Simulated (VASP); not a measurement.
For cubic KCl (space group Fm-3m), PBE GGA, VASP's PBE PAW potentials (set 64) (VASP) gives ε∞ = 2.29, a static ε₀ = 5.45 and a transverse optical mode at 128 cm⁻¹.

**Question.** Estimate the longitudinal optical frequency at Γ.

**Answer.** By the Lyddane-Sachs-Teller relation, ω_LO = ω_TO √(ε₀/ε∞) = 128 × √(5.45/2.29) = 197 cm⁻¹.

The structure is a typed KCl crystal (Fm-3m). The cell was not relaxed at this level. The run is one of a series of settings (EDIFF = 1E-8, IBRION = 8, LEPSILON = .TRUE., NSW = 1 against the base run), some of them coarse on purpose.
